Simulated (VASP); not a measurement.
VASP runs on Al2ZnSe4 (space group I-4) share one base input (LDA (Ceperley-Alder, Perdew-Zunger), plane waves, VASP's LDA PAW potentials (set 64)) and change the settings named in each case.

**POSCAR**
```
Al2ZnSe4
1
   -2.7667990000     2.7667990000     5.4250410000
    2.7667990000    -2.7667990000     5.4250410000
    2.7667990000     2.7667990000    -5.4250410000
Al Zn Se
2 1 4
Direct
  0.2500000000   0.7500000000   0.5000000000
  0.5000000000   0.5000000000   0.0000000000
  0.0000000000   0.0000000000   0.0000000000
  0.3931800000   0.8821900000   0.0127300000
  0.1178100000   0.1305400000   0.5109900000
  0.8694600000   0.3804500000   0.9872700000
  0.6195500000   0.6068200000   0.4890100000
```

### INCAR
```
! general
SYSTEM  = Al2ZnSe4
PREC    = Accurate
ENCUT   = 300   ! plane-wave cut-off (eV)
LREAL   = F   ! projection in real space or not
LASPH   = T

! electronic loop
EDIFF   = 1E-6
NELM    = 100
ALGO    = Normal
LMAXMIX = 4

! smearing
ISMEAR  = 0   ! Gaussian
SIGMA   = 0.01

! ions
ISIF    = 2

! output
LWAVE   = F
LCHARG  = F
```

File KPOINTS:
```
K-points
0
gamma
4 4 4
0 0 0
```

POTCAR, in this order: Al Zn Se (LDA.64 set). Program: vasp_std.

```json
[
 {"change": "base run", "E(σ→0) (eV/atom)": "-4.6400", "pressure (GPa)": "-0.98", "gap on the mesh (eV)": "2.15"},
 {"change": "GGA = PS, POTCAR Al Zn Se (PBE.64 set)", "E(σ→0) (eV/atom)": "-4.3839", "pressure (GPa)": "0.86", "gap on the mesh (eV)": "2.25"},
 {"change": "GGA_COMPAT = .FALSE., LNONCOLLINEAR = .TRUE., LSORBIT = .TRUE., MAGMOM = 0.0 0.0 0.0 0.0 0.0 0.0 0.0 0.0 0.0 0.0 0.0 0.0 0.0 0.0 0.0 0.0 0.0 0.0 0.0 0.0 0.0, program vasp_ncl", "E(σ→0) (eV/atom)": "-4.6515", "pressure (GPa)": "-0.95", "gap on the mesh (eV)": "2.03"},
 {"change": "KPOINTS 2×2×2 Γ-centred mesh", "E(σ→0) (eV/atom)": "-4.6167", "pressure (GPa)": "-0.85", "gap on the mesh (eV)": "2.14"},
 {"change": "LDAU = .TRUE., LDAUJ = 0 0 0, LDAUL = -1 2 -1, LDAUTYPE = 2, LDAUU = 0 2.0 0", "E(σ→0) (eV/atom)": "-4.6131", "pressure (GPa)": "-1.08", "gap on the mesh (eV)": "2.18"}
]
```
 Energies of different potentials or functionals have different zeros.  At 300 eV the pressure can carry a Pulay error.

Left out are runs that ran out of time, are held back, or changed the cell or the kind of run, fixed moments of cells without a moment, rows past the twelfth, gaps on odd meshes, pressures of charged cells and columns that move by less than the noise.

The structure comes from a computed database's Al2ZnSe4 entry (I-4); how it stands against other phases isn't given here. The cell was not relaxed at this level, its lattice was scaled by up to 2.5 %.
